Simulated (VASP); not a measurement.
Level of theory: PBE GGA, VASP's PBE PAW potentials (set 64) (plane waves; VASP 6.6.1).

Gaps are without spin-orbit coupling.

```json
{
  "volume_per_atom": "20.35 Å^3/atom",
  "band gap (over mesh and band path)": "1.50 eV",
  "smallest direct gap (over mesh and band path)": "1.78 eV"
}
```

### Question
Which relaxed crystal gives these values?
(A) SnO, P4/nmm (129)
(B) BeTe, F-43m (216)
(C) RuSi, P2_13 (198)
(D) WS2, P6_3/mmc (194)

### Answer
D, WS2, P6_3/mmc (194). Plain PBE lacks the dispersion forces that hold the layers together, so they relax too far apart and the volume is too large.
